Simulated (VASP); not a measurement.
# NaSr3 (Fm-3m) in VASP: further runs

NaSr3 is run at these levels: PBEsol; tasks: single point, relaxation of cell and atoms.

All numbers are computed with VASP 6.6.1; they aren't measurements. Logs are shortened: lines on timing, memory, paths and dates and some standing lists are left out, and cuts for length are marked.

**1. The cell of the first run**

It takes space group Fm-3m (No. 225, cubic). Conventional cell: a = 9.244 Å, b = 9.244 Å, c = 9.244 Å, α = 90.00°, β = 90.00°, γ = 90.00°. Within 5.3 Å of Na (site symmetry m-3m) lie 14 Sr at 4.00 to 4.62 Å. Within 5.3 Å of Sr (site symmetry m-3m) lie 8 Sr at 4.00 Å and 6 Na at 4.62 Å. Within 5.3 Å of Sr (site symmetry -43m) lie 4 Na at 4.00 Å and 10 Sr at 4.00 to 4.62 Å.

**2. Single point, PBEsol**

Input file INCAR:

```
PREC = Accurate ; ENCUT = 500
EDIFF = 1E-6 ; ISMEAR = 0
SIGMA = 0.1 ; LREAL = False
LASPH = True ; NELM = 120
ALGO = Normal ; ISIF = 2
LWAVE = False ; LCHARG = False
GGA = PS ; NBANDS = 26
GGA_COMPAT = False
```

Input file KPOINTS:

```
Automatic mesh
0
Gamma
  5 5 5
```

Input file POSCAR:

```
NaSr3
1.0
    0.0000000000      4.6221277719      4.6221277719
    4.6221277719      0.0000000000      4.6221277719
    4.6221277719      4.6221277719      0.0000000000
Na Sr
1 3
Direct
    0.0000000000      0.0000000000      0.0000000000
    0.5000000000      0.5000000000      0.5000000000
    0.2500000000      0.2500000000      0.2500000000
    0.7500000000      0.7500000000      0.7500000000
```

Potentials or basis: VASP PAW PBE potentials, release 64 (Na_pv, Sr_sv).

Run with:

```sh
cat potpaw_PBE.64/Na_pv/POTCAR potpaw_PBE.64/Sr_sv/POTCAR > POTCAR
mpirun -np 1 vasp_std > vasp.out
```

OUTCAR:

```text
PREC = Accurate
   ENCUT = 500
   EDIFF = 1E-6
   ISMEAR = 0
   LREAL = False
   LASPH = True
   NELM = 120
   ISIF = 2
   GGA = PS

 ion  position               nearest neighbor table
   1  0.000  0.000  0.000-
   2  0.500  0.500  0.500-   3 4.00   3 4.00   3 4.00   4 4.00   4 4.00   4 4.00   4 4.00   3 4.00

   3  0.250  0.250  0.250-   2 4.00   2 4.00   2 4.00   2 4.00   4 4.62   4 4.62   4 4.62   4 4.62
                             4 4.62   4 4.62
   4  0.750  0.750  0.750-   2 4.00   2 4.00   2 4.00   2 4.00   3 4.62   3 4.62   3 4.62   3 4.62
                             3 4.62   3 4.62

  LATTYP: Found a face centered cubic cell.
 ALAT       =     9.2442555438

  Lattice vectors:

 A1 = (   0.0000000000,   4.6221277719,   4.6221277719)
 A2 = (   4.6221277719,   0.0000000000,   4.6221277719)
 A3 = (   4.6221277719,   4.6221277719,   0.0000000000)

Analysis of symmetry for initial positions (statically):
=====================================================================
 Subroutine PRICEL returns:
 Original cell was already a primitive cell.

 Routine SETGRP: Setting up the symmetry group for a
 face centered cubic supercell.

 Subroutine GETGRP returns: Found 48 space group operations
 (whereof 48 operations were pure point group operations)
 out of a pool of 48 trial point group operations.

The static configuration has the point symmetry O_h .

Analysis of symmetry for dynamics (positions and initial velocities):
=====================================================================
 Subroutine PRICEL returns:
 Original cell was already a primitive cell.

 Routine SETGRP: Setting up the symmetry group for a
 face centered cubic supercell.

 Subroutine GETGRP returns: Found 48 space group operations
 (whereof 48 operations were pure point group operations)
 out of a pool of 48 trial point group operations.

The dynamic configuration has the point symmetry O_h .

 Subroutine INISYM returns: Found 48 space group operations
 (whereof 48 operations are pure point group operations),
 and found     1 'primitive' translations

----------------------------------------------------------------------------------------

                                     Primitive cell

  volume of cell :     197.4949

  direct lattice vectors                    reciprocal lattice vectors
     0.000000000  4.622127772  4.622127772    -0.108175287  0.108175287  0.108175287
     4.622127772  0.000000000  4.622127772     0.108175287 -0.108175287  0.108175287
     4.622127772  4.622127772  0.000000000     0.108175287  0.108175287 -0.108175287

  length of vectors
     6.536675782  6.536675782  6.536675782     0.187365094  0.187365094  0.187365094

  position of ions in fractional coordinates (direct lattice)
     0.000000000  0.000000000  0.000000000
     0.500000000  0.500000000  0.500000000
     0.250000000  0.250000000  0.250000000
     0.750000000  0.750000000  0.750000000

  ion indices of the primitive-cell ions
   primitive index   ion index
                 1           1
                 2           2
                 3           3
                 4           4

----------------------------------------------------------------------------------------

 KPOINTS: Automatic mesh

Automatic generation of k-mesh.
 Grid dimensions read from file:
 generate k-points for:    5    5    5

 Generating k-lattice:

  Cartesian coordinates                     Fractional coordinates (reciprocal lattice)
    -0.021635057  0.021635057  0.021635057     0.200000000  0.000000000  0.000000000
     0.021635057 -0.021635057  0.021635057     0.000000000  0.200000000  0.000000000
     0.021635057  0.021635057 -0.021635057     0.000000000  0.000000000  0.200000000

  Length of vectors
     0.037473019  0.037473019  0.037473019

  Shift w.r.t. Gamma in fractional coordinates (k-lattice)
     0.000000000  0.000000000  0.000000000

 Subroutine IBZKPT returns following result:
 ===========================================

 Found     10 irreducible k-points:

 Following reciprocal coordinates:
            Coordinates               Weight
  0.000000  0.000000  0.000000      1.000000
  0.200000  0.000000  0.000000      8.000000
  0.400000  0.000000  0.000000      8.000000
  0.200000  0.200000  0.000000      6.000000
  0.400000  0.200000  0.000000     24.000000
 -0.400000  0.200000  0.000000     24.000000
 -0.200000  0.200000  0.000000     12.000000
  0.400000  0.400000  0.000000      6.000000
 -0.400000  0.400000  0.000000     12.000000
 -0.400000  0.400000  0.200000     24.000000
   k-points           NKPTS =     10   k-points in BZ     NKDIM =     10   number of bands    NBANDS=     26
   number of dos      NEDOS =    301   number of ions     NIONS =      4
   total plane-waves  NPLWV = 110592
   dimension x,y,z NGX =    48 NGY =   48 NGZ =   48
   dimension x,y,z NGXF=    96 NGYF=   96 NGZF=   96
   ions per type =               1   3
   NGX,Y,Z   is equivalent  to a cutoff of  12.21, 12.21, 12.21 a.u.
   NGXF,Y,Z  is equivalent  to a cutoff of  24.42, 24.42, 24.42 a.u.
 SYSTEM =  unknown system
   PREC   = accura    normal or accurate (medium, high low for compatibility)
   ISTART =      0    job   : 0-new  1-cont  2-samecut
   ICHARG =      2    charge: 1-file 2-atom 10-const
   ISPIN  =      1    spin polarized calculation?
   LNONCOLLINEAR =      F non collinear calculations
   LSORBIT =      F    spin-orbit coupling
   LASPH  =      T    aspherical Exc in radial PAW
   ENCUT  =  500.0 eV  36.75 Ry    6.06 a.u.  11.92 11.92 11.92*2*pi/ulx,y,z
   NELM   =    120;   NELMIN=  2; NELMDL= -5     # of ELM steps
   EDIFF  = 0.1E-05   stopping-criterion for ELM
   LREAL  =      F    real-space projection
   EDIFFG = 0.1E-04   stopping-criterion for IOM
   NSW    =      0    number of steps for IOM
   IBRION =     -1    ionic relax: 0-MD 1-quasi-New 2-CG
   NFREE  =      0    steps in history (QN), initial steepest desc. (CG)
   ISIF   =      2    stress and relaxation
   ISYM   =      2    0-nonsym 1-usesym 2-fastsym
   POTIM  = 0.5000    time-step for ionic-motion
   TEBEG  =    0.0;   TEEND  =   0.0 temperature during run
   PSTRESS=    0.0 pullay stress
   NELECT =      37.0000    total number of electrons
   NUPDOWN=      -1.0000    fix difference up-down
   EMIN   =  10.00;   EMAX   =-10.00  energy-range for DOS
   EFERMI =   0.00;   METHOD = LEGACY
   ISMEAR =     0;   SIGMA  =   0.10  broadening in eV -4-tet -1-fermi 0-gaus
   EFERMI_NEDOS =   21; number of points for ismear=-14 and -15
   IALGO  =     38    algorithm
   IMIX   =      4    mixing-type and parameters
     AMIX     =   0.40;   BMIX     =  1.00
     AMIX_MAG =   1.60;   BMIX_MAG =  1.00
  volume/ion in A,a.u.               =      49.37       333.19
  Fermi-wavevector in a.u.,A,eV,Ry     =   0.936749  1.770200 11.939107  0.877500
  Thomas-Fermi vector in A             =   2.063791
   LORBIT       =      0    0 simple, 1 ext, 2 COOP (PROOUT), +10 PAW based schemes
   GGA     = PS    functional components
   LHFCALC =     F    Hartree Fock is set to
   AEXX    =    0.0000 exact exchange contribution
   IVDW    =     0    specifies the selected vdW correction
   LEPSILON=     F    determine dielectric tensor
   LRPA    =     F    only Hartree local field effects (RPA)
 non-spin polarized calculation
 Gauss-broadening in eV      SIGMA  =   0.10
  energy-cutoff  :      500.00
  volume of cell :      197.49
 maximum number of plane-waves:      5031
   NGX = 23   NGY = 23   NGZ = 23

 number of electron      36.9999996 magnetization

 Free energy of the ion-electron system (eV)
  ---------------------------------------------------
  ext. energy  EPLUGINS =         0.00000000
  ---------------------------------------------------
  free energy    TOTEN  =        -6.67035580 eV

  energy without entropy =       -6.65783784  energy(sigma->0) =       -6.66409682

 E-fermi :   1.3463     XC(G=0):  -7.3316

 val. band max:        1.2834867304   @ k =  -0.4000   0.2000   0.0000
 cond. band min:       1.4626058134   @ k =  -0.2000   0.2000   0.0000
 fundamental gap:      0.1791190830
 Fermi energy:         1.3463305400

 k-point     1 :       0.0000    0.0000    0.0000
  band No.  band energies     occupation
      1     -35.2556      2.00000
      2     -35.2470      2.00000
      3     -35.1911      2.00000
      4     -22.9585      2.00000
      5     -22.9585      2.00000
      6     -22.9585      2.00000
[... 18 lines left out ...]
     25       4.3908      0.00000
     26       4.6840      0.00000

 k-point     2 :       0.2000    0.0000    0.0000
  band No.  band energies     occupation
      1     -35.2542      2.00000
      2     -35.2475      2.00000
      3     -35.1921      2.00000
      4     -22.9585      2.00000
      5     -22.9585      2.00000
      6     -22.9585      2.00000
[... 18 lines left out ...]
     25       3.9789      0.00000
     26       4.2929      0.00000

 k-point     3 :       0.4000    0.0000    0.0000
  band No.  band energies     occupation
      1     -35.2513      2.00000
      2     -35.2487      2.00000
      3     -35.1938      2.00000
      4     -22.9585      2.00000
      5     -22.9585      2.00000
      6     -22.9585      2.00000
[... 18 lines left out ...]
     25       2.8902      0.00000
     26       3.6487      0.00000

 k-point     4 :       0.2000    0.2000    0.0000
  band No.  band energies     occupation
      1     -35.2538      2.00000
      2     -35.2475      2.00000
      3     -35.1925      2.00000
      4     -22.9585      2.00000
      5     -22.9585      2.00000
      6     -22.9584      2.00000
[... 18 lines left out ...]
     25       4.1272      0.00000
     26       4.1316      0.00000
[... 90 lines left out ...]
      1     -35.2506      2.00000
      2     -35.2484      2.00000
      3     -35.1948      2.00000
      4     -22.9585      2.00000
      5     -22.9585      2.00000
      6     -22.9584      2.00000
[... 18 lines left out ...]
     25       3.6291      0.00000
     26       3.6572      0.00000

 k-point     9 :      -0.4000    0.4000    0.0000
  band No.  band energies     occupation
      1     -35.2498      2.00000
      2     -35.2489      2.00000
      3     -35.1952      2.00000
      4     -22.9585      2.00000
      5     -22.9585      2.00000
      6     -22.9585      2.00000
[... 18 lines left out ...]
     25       3.0498      0.00000
     26       3.4214      0.00000

 k-point    10 :      -0.4000    0.4000    0.2000
  band No.  band energies     occupation
      1     -35.2500      2.00000
      2     -35.2489      2.00000
      3     -35.1949      2.00000
      4     -22.9585      2.00000
      5     -22.9585      2.00000
      6     -22.9585      2.00000
[... 18 lines left out ...]
     25       3.2070      0.00000
     26       3.4896      0.00000

------------------------ aborting loop because EDIFF is reached ----------------------------------------

  FORCE on cell =-STRESS in cart. coord.  units (eV):
  Direction    XX          YY          ZZ          XY          YZ          ZX
  --------------------------------------------------------------------------------------
  -------------------------------------------------------------------------------------
  Total        0.0245845      0.0245845      0.0245845     -0.0000000      0.0000000     -0.0000000
  in kB        0.1994421      0.1994421      0.1994421     -0.0000000      0.0000000     -0.0000000
  external PRESSURE =       0.1994421 kB  Pullay stress =       0.0000000 kB

 VOLUME and BASIS-vectors are now :
 -----------------------------------------------------------------------------
  energy-cutoff  :      500.00
  volume of cell :      197.49
      direct lattice vectors                 reciprocal lattice vectors
     0.000000000  4.622127772  4.622127772    -0.108175287  0.108175287  0.108175287
     4.622127772  0.000000000  4.622127772     0.108175287 -0.108175287  0.108175287
     4.622127772  4.622127772  0.000000000     0.108175287  0.108175287 -0.108175287

 POSITION                                       TOTAL-FORCE (eV/Angst)
 -----------------------------------------------------------------------------------
      0.00000      0.00000      0.00000         0.000000      0.000000     -0.000000
      4.62213      4.62213      4.62213         0.000000      0.000000     -0.000000
      2.31106      2.31106      2.31106         0.000000     -0.000000     -0.000000
      6.93319      6.93319      6.93319        -0.000000      0.000000      0.000000
 -----------------------------------------------------------------------------------
    total drift:                               -0.000000     -0.000000     -0.000000

  FREE ENERGIE OF THE ION-ELECTRON SYSTEM (eV)
  ---------------------------------------------------
  free  energy   TOTEN  =        -6.6703557980 eV

  energy  without entropy=       -6.6578378382  energy(sigma->0) =       -6.66409682
```

It took 46 s on 1 thread of Intel Xeon Platinum 8259CL at 2.50GHz (Skylake/Cascade Lake), shared host; peak memory 0.32 GiB.

Results:

| Property | Result |
| --- | --- |
| Free energy | -6.6704 eV |
| Pressure | 0.0 GPa |
| Band gap on the k mesh | zero (an odd number of electrons rules out a gap without spin polarisation) |

Caveat: the PAW data sets were made with another functional, which shifts forces and pressure a little.

**3. Relaxation of cell and atoms, PBEsol**

This run uses another cell than the first one, of 40.31 Å³/atom.

Input file INCAR:

```
SYSTEM = NaSr3
PREC = Accurate ; ENCUT = 500
EDIFF = 1E-7 ; ISMEAR = 0
SIGMA = 0.1 ; LREAL = .FALSE.
LASPH = .TRUE. ; NELM = 120
ALGO = Normal ; ISIF = 3
LWAVE = .FALSE. ; LCHARG = .FALSE.
GGA = PS ; IBRION = 2
NSW = 60 ; EDIFFG = -0.01
GGA_COMPAT = .FALSE. ; NELMIN = 4
```

Input file KPOINTS:

```
Automatic mesh
0
G
  5 5 5
  0 0 0
```

Input file POSCAR:

```
NaSr3
1.0
    0.0000000000      4.3200000000      4.3200000000
    4.3200000000      0.0000000000      4.3200000000
    4.3200000000      4.3200000000      0.0000000000
Na Sr
1 3
Direct
    0.0000000000      0.0000000000      0.0000000000
    0.5000000000      0.5000000000      0.5000000000
    0.2500000000      0.2500000000      0.2500000000
    0.7500000000      0.7500000000      0.7500000000
```

Potentials or basis: VASP PAW PBE potentials, release 64 (Na_pv, Sr_sv).

Run with:

```sh
cat potpaw_PBE.64/Na_pv/POTCAR potpaw_PBE.64/Sr_sv/POTCAR > POTCAR
mpirun -np 1 vasp_std > vasp.out
```

OUTCAR:

```text
SYSTEM = NaSr3
   PREC = Accurate
   ENCUT = 500
   EDIFF = 1E-7
   ISMEAR = 0
   LREAL = .FALSE.
   LASPH = .TRUE.
   NELM = 120
   ISIF = 3
   GGA = PS
   IBRION = 2
   NSW = 60
   EDIFFG = -0.01
   NELMIN = 4

 ion  position               nearest neighbor table
   1  0.000  0.000  0.000-   4 3.74   4 3.74   4 3.74   3 3.74   4 3.74   3 3.74   3 3.74   3 3.74

   2  0.500  0.500  0.500-   3 3.74   3 3.74   3 3.74   3 3.74   4 3.74   4 3.74   4 3.74   4 3.74

   3  0.250  0.250  0.250-   1 3.74   1 3.74   1 3.74   1 3.74   2 3.74   2 3.74   2 3.74   2 3.74
                             4 4.32   4 4.32   4 4.32   4 4.32   4 4.32   4 4.32
   4  0.750  0.750  0.750-   2 3.74   2 3.74   2 3.74   1 3.74   2 3.74   1 3.74   1 3.74   1 3.74
                             3 4.32   3 4.32   3 4.32   3 4.32   3 4.32   3 4.32

[... 181 lines left out ...]
  -------------------------------------------------------------------------------------
  Total        3.1358206      3.1358206      3.1358206     -0.0000000      0.0000000      0.0000000
  in kB       31.1587877     31.1587877     31.1587877     -0.0000000      0.0000000      0.0000000
  external PRESSURE =      31.1587877 kB  Pullay stress =       0.0000000 kB
[... 101 lines left out ...]
--------------------------------------- Ionic step        4  -------------------------------------------

 number of electron      36.9999996 magnetization

 Free energy of the ion-electron system (eV)
  ---------------------------------------------------
  ext. energy  EPLUGINS =         0.00000000
  ---------------------------------------------------
  free energy    TOTEN  =        -6.66352980 eV

  energy without entropy =       -6.65107612  energy(sigma->0) =       -6.65730296

 E-fermi :   1.3441     XC(G=0):  -7.3297

 val. band max:        1.2811299295   @ k =  -0.4000   0.2000   0.0000
 cond. band min:       1.4608473606   @ k =  -0.2000   0.2000   0.0000
 fundamental gap:      0.1797174310
 Fermi energy:         1.3440935783

 k-point     1 :       0.0000    0.0000    0.0000
  band No.  band energies     occupation
      1     -35.2587      2.00000
      2     -35.2501      2.00000
      3     -35.1946      2.00000
      4     -22.9621      2.00000
      5     -22.9621      2.00000
      6     -22.9621      2.00000
[... 270 lines left out ...]
  FREE ENERGIE OF THE ION-ELECTRON SYSTEM (eV)
  ---------------------------------------------------
  free  energy   TOTEN  =        -6.6635297999 eV

  energy  without entropy=       -6.6510761247  energy(sigma->0) =       -6.65730296

 reached required accuracy - stopping structural energy minimisation
```

It took 3.6 min on 1 thread of Intel Xeon Platinum 8259CL at 2.50GHz (Skylake/Cascade Lake), shared host; peak memory 0.35 GiB.

What came out:

```yaml
Free_energy: -6.6635 eV
Relaxed_volume: 49.41 Å³/atom
Relaxed_cell: a = 6.538 Å, b = 6.538 Å, c = 6.538 Å, α = 60.00°, β = 60.00°, γ = 60.00°
Space_group_after_relaxing_to_0.1_Å: Fm-3m (No. 225)
Energy_gained_by_relaxing: 78.4 meV/atom
Ionic_steps: 4
Pressure_after_relaxing: 0.0 GPa
Band_gap_on_the_k_mesh: zero (an odd number of electrons rules out a gap without spin polarisation)
```

Step by step:
```
step  energy change (eV)  largest force (eV/Å)  pressure (GPa)  volume (Å³)
   1              0.0000                0.0000            3.12       161.24
   2             -0.2519                0.0000            1.23       180.24
   3             -0.3089                0.0000           -0.29       202.38
   4             -0.3135                0.0000           -0.02       197.62
```

Final structure:
```
Na Sr
1.0
     0.00000    4.62311    4.62311
     4.62311    0.00000    4.62311
     4.62311    4.62311    0.00000
Na Sr
1 3
Direct
  0.00000 0.00000 0.00000
  0.50000 0.50000 0.50000
  0.25000 0.25000 0.25000
  0.75000 0.75000 0.75000
```

Levels at points of the mesh, in eV from the Fermi level:
```csv
k point,band 15,band 16,band 17,band 18,band 19,band 20,band 21,band 22
"(0.00, 0.00, 0.00)",-18.50,-3.62,0.21,0.21,0.32,0.32,0.32,0.86
```

Caveat: the volume moved by over 15 % at a fixed basis, so the end points are rough; the PAW data sets were made with another functional, which shifts forces and pressure a little.
